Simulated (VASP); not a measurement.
OSZICAR of a VASP run on NaTaO3 (space group Pm-3m):

File OSZICAR:
```
       N       E                     dE             d eps       ncg     rms          rms(c)
DAV:   1     0.325017279296E+03    0.32502E+03   -0.20232E+04   464   0.188E+03
DAV:   2    -0.675458036913E+02   -0.39256E+03   -0.38026E+03   504   0.504E+02
DAV:   3    -0.101454698572E+03   -0.33909E+02   -0.33753E+02   542   0.143E+02
DAV:   4    -0.102152911161E+03   -0.69821E+00   -0.69619E+00   514   0.229E+01
DAV:   5    -0.102169360930E+03   -0.16450E-01   -0.16445E-01   514   0.337E+00    0.387E+01
DAV:   6    -0.856218501624E+02    0.16548E+02   -0.26239E+01   532   0.490E+01    0.147E+01
DAV:   7    -0.839238714274E+02    0.16980E+01   -0.17868E+00   498   0.128E+01    0.758E+00
DAV:   8    -0.881248242431E+02   -0.42010E+01   -0.11466E+00   452   0.110E+01    0.911E-01
DAV:   9    -0.842266973535E+02    0.38981E+01   -0.53781E-01   464   0.725E+00    0.425E-01
DAV:  10    -0.844460523086E+02   -0.21935E+00   -0.99448E-02   476   0.294E+00    0.250E-01
DAV:  11    -0.843690292101E+02    0.77023E-01   -0.17127E-02   464   0.136E+00    0.198E-01
DAV:  12    -0.844549412708E+02   -0.85912E-01   -0.33519E-02   464   0.198E+00    0.435E-02
DAV:  13    -0.844561696875E+02   -0.12284E-02   -0.47549E-03   488   0.659E-01    0.640E-02
DAV:  14    -0.844543545827E+02    0.18151E-02   -0.21066E-04   530   0.171E-01    0.479E-02
DAV:  15    -0.844572470626E+02   -0.28925E-02   -0.86777E-04   464   0.277E-01    0.172E-02
DAV:  16    -0.844577314526E+02   -0.48439E-03   -0.26674E-04   458   0.181E-01    0.130E-02
DAV:  17    -0.844576832544E+02    0.48198E-04   -0.33592E-05   476   0.641E-02    0.737E-03
DAV:  18    -0.844578022847E+02   -0.11903E-03   -0.55515E-05   458   0.693E-02    0.536E-03
DAV:  19    -0.844578048506E+02   -0.25658E-05   -0.16695E-06   398   0.156E-02    0.298E-03
DAV:  20    -0.844578051147E+02   -0.26410E-06   -0.30710E-07   304   0.523E-03
   1 F= -.84457805E+02 E0= -.84457805E+02  d E =-.844578E+02
```

### Question
Which electronic solver shows in the log?

### Answer
It is blocked Davidson (ALGO = Normal, or the opening steps of other solvers). The INCAR had ALGO = Normal.

### Question
Can the final energy be trusted as converged?

### Answer
Self-consistency was reached. It stopped with EDIFF = 1E-6, NELM = 100, NSW = 60 and EDIFFG = -0.02 after 1 ionic step (r2SCAN meta-GGA, plane waves, VASP's PBE PAW potentials (set 64)).

The structure comes from a computed database's NaTaO3 entry (Pm-3m); how it stands against other phases isn't given here. The run was set to relax the cell as well (ISIF = 3) and met its stopping criterion at the starting cell, with a pressure of 0.18 GPa left. The forces on the atoms vanish by symmetry here, so the early stop doesn't show that the cubic structure is stable against distortion.
